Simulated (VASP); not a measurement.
These are r2SCAN meta-GGA, VASP's PBE PAW potentials (set 64) (plane waves; VASP) values and carry that method's errors.

Input for VASP

**KPOINTS**
```
Automatic mesh
0
Gamma
7 7 7
0 0 0
```

File POSCAR:
```
GeMo3
1.0
  4.9361744405   0.0000000000   0.0000000000
  0.0000000000   4.9361744405   0.0000000000
  0.0000000000   0.0000000000   4.9361744405
Ge Mo
2 6
Cart
  0.0000000000   0.0000000000   0.0000000000
  2.4680872203   2.4680872203   2.4680872203
  1.2340436101   0.0000000000   2.4680872203
  3.7021308304   0.0000000000   2.4680872203
  2.4680872203   3.7021308304   0.0000000000
  2.4680872203   1.2340436101   0.0000000000
  0.0000000000   2.4680872203   3.7021308304
  0.0000000000   2.4680872203   1.2340436101
```

INCAR:
```
SYSTEM = GeMo3
PREC = Accurate
ENCUT = 400
EDIFF = 1E-7
NELM = 100
ALGO = Normal
LREAL = .FALSE.
LASPH = .TRUE.
ISMEAR = -5
METAGGA = R2SCAN
LMIXTAU = .TRUE.
LMAXMIX = 4
LWAVE = .FALSE.
LCHARG = .FALSE.
LORBIT = 11
NEDOS = 601
ISIF = 2
LEFG = .TRUE.
```

KPOINTS_OPT:
```
k-points along high-symmetry lines
10
Line-mode
Reciprocal
  0.000000   0.000000   0.000000 ! GAMMA
  0.000000   0.500000   0.000000 ! X

  0.000000   0.500000   0.000000 ! X
  0.500000   0.500000   0.000000 ! M

  0.500000   0.500000   0.000000 ! M
  0.000000   0.000000   0.000000 ! GAMMA

  0.000000   0.000000   0.000000 ! GAMMA
  0.500000   0.500000   0.500000 ! R

  0.500000   0.500000   0.500000 ! R
  0.000000   0.500000   0.000000 ! X

  0.500000   0.500000   0.500000 ! R
  0.500000   0.500000   0.000000 ! M
```

POTCAR, in this order: Ge_d Mo_sv (PBE.64 set). Program: vasp_std.

Output

File OSZICAR:
```
       N       E                     dE             d eps       ncg     rms          rms(c)
DAV:   1     0.133514573900E+04    0.13351E+04   -0.54489E+04  4005   0.303E+03
DAV:   2    -0.291819814472E+02   -0.13643E+04   -0.13133E+04  2832   0.840E+02
DAV:   3    -0.210523054765E+03   -0.18134E+03   -0.16998E+03  2935   0.208E+02
DAV:   4    -0.224996169712E+03   -0.14473E+02   -0.14009E+02  3440   0.564E+01
DAV:   5    -0.225427986932E+03   -0.43182E+00   -0.42845E+00  3400   0.100E+01    0.474E+01
DAV:   6    -0.190990798466E+03    0.34437E+02   -0.23174E+01  2762   0.278E+01    0.694E+00
DAV:   7    -0.180741025161E+03    0.10250E+02   -0.49056E+00  3296   0.804E+00    0.299E+00
DAV:   8    -0.188385447258E+03   -0.76444E+01   -0.38748E+00  2941   0.798E+00    0.333E+00
DAV:   9    -0.185435265747E+03    0.29502E+01   -0.74153E-01  2914   0.453E+00    0.191E+00
DAV:  10    -0.185274509824E+03    0.16076E+00   -0.40465E-02  3329   0.122E+00    0.137E+00
DAV:  11    -0.185450631178E+03   -0.17612E+00   -0.10437E-01  2842   0.172E+00    0.379E-01
DAV:  12    -0.185443157988E+03    0.74732E-02   -0.92748E-03  3212   0.535E-01    0.161E-01
DAV:  13    -0.185460074346E+03   -0.16916E-01   -0.60426E-03  3176   0.438E-01    0.101E-01
DAV:  14    -0.185461991512E+03   -0.19172E-02   -0.22003E-03  2871   0.253E-01    0.602E-02
DAV:  15    -0.185461994380E+03   -0.28680E-05   -0.76109E-05  3944   0.487E-02    0.610E-02
DAV:  16    -0.185461980582E+03    0.13798E-04   -0.12689E-06  2821   0.496E-03    0.603E-02
DAV:  17    -0.185462015503E+03   -0.34921E-04   -0.53028E-04  3296   0.125E-01    0.271E-02
DAV:  18    -0.185462151387E+03   -0.13588E-03   -0.16210E-04  3045   0.591E-02    0.360E-02
DAV:  19    -0.185462159267E+03   -0.78802E-05   -0.13513E-05  3352   0.146E-02    0.336E-02
DAV:  20    -0.185462145945E+03    0.13322E-04   -0.28037E-05  3517   0.298E-02    0.178E-02
DAV:  21    -0.185462145264E+03    0.68113E-06   -0.31183E-06  3200   0.781E-03    0.121E-02
DAV:  22    -0.185462142788E+03    0.24764E-05   -0.12075E-06  2976   0.564E-03    0.868E-03
DAV:  23    -0.185462142060E+03    0.72762E-06   -0.20926E-06  2992   0.705E-03    0.428E-03
DAV:  24    -0.185462141828E+03    0.23242E-06   -0.21639E-07  2136   0.283E-03    0.318E-03
DAV:  25    -0.185462141988E+03   -0.16009E-06   -0.34335E-07  2624   0.295E-03    0.154E-03
DAV:  26    -0.185462141879E+03    0.10839E-06   -0.65007E-08  1680   0.167E-03    0.741E-04
DAV:  27    -0.185462141888E+03   -0.89967E-08   -0.35619E-08  1632   0.886E-04
   1 F= -.18546214E+03 E0= -.18546214E+03  d E =0.000000E+00
       N       E                     dE             ncg
       N       E                     dE             ncg
       N       E                     dE             ncg
```

### OUTCAR
```
------------------------ aborting loop because EDIFF is reached ----------------------------------------
  FORCE on cell =-STRESS in cart. coord.  units (eV):
  Direction    XX          YY          ZZ          XY          YZ          ZX
  --------------------------------------------------------------------------------------
  Total       -0.3205453     -0.3205453     -0.3205453      0.0000000      0.0000000      0.0000000
  in kB       -4.2700055     -4.2700055     -4.2700055      0.0000000      0.0000000      0.0000000
  external PRESSURE =      -4.2700055 kB  Pullay stress =       0.0000000 kB
  volume of cell :      120.27
      direct lattice vectors                 reciprocal lattice vectors
     4.936174441  0.000000000  0.000000000     0.202586033  0.000000000  0.000000000
     0.000000000  4.936174441  0.000000000     0.000000000  0.202586033  0.000000000
     0.000000000  0.000000000  4.936174441     0.000000000  0.000000000  0.202586033
 POSITION                                       TOTAL-FORCE (eV/Angst)
 -----------------------------------------------------------------------------------
      0.00000      0.00000      0.00000         0.000000      0.000000     -0.000000
      2.46809      2.46809      2.46809         0.000000      0.000000     -0.000000
      1.23404      0.00000      2.46809        -0.000000     -0.000000      0.000000
      3.70213      0.00000      2.46809         0.000000      0.000000      0.000000
      2.46809      3.70213      0.00000         0.000000     -0.000000      0.000000
      2.46809      1.23404      0.00000        -0.000000      0.000000     -0.000000
      0.00000      2.46809      3.70213        -0.000000      0.000000     -0.000000
      0.00000      2.46809      1.23404        -0.000000     -0.000000      0.000000
 -----------------------------------------------------------------------------------
    total drift:                                0.000000     -0.000000      0.000000
  FREE ENERGIE OF THE ION-ELECTRON SYSTEM (eV)
  ---------------------------------------------------
  free  energy   TOTEN  =      -185.4621418883 eV

  energy  without entropy=     -185.4621418883  energy(sigma->0) =     -185.46214189

 total charge

# of ion       s       p       d       tot
------------------------------------------
    1        1.043   1.357  10.123  12.523
    2        1.043   1.357  10.123  12.523
    3        2.315   6.192   4.034  12.541
    4        2.315   6.192   4.034  12.541
    5        2.315   6.192   4.034  12.541
    6        2.315   6.192   4.034  12.541
    7        2.315   6.192   4.034  12.541
    8        2.315   6.192   4.034  12.541
--------------------------------------------------
tot         15.975  39.866  44.453 100.294
```
(Selected blocks of OUTCAR.)

For a metal the tetrahedron method with Blöchl corrections gives inexact stress and forces.

The structure comes from a computed database's GeMo3 entry (Pm-3n); how it stands against other phases isn't given here. It was relaxed first.
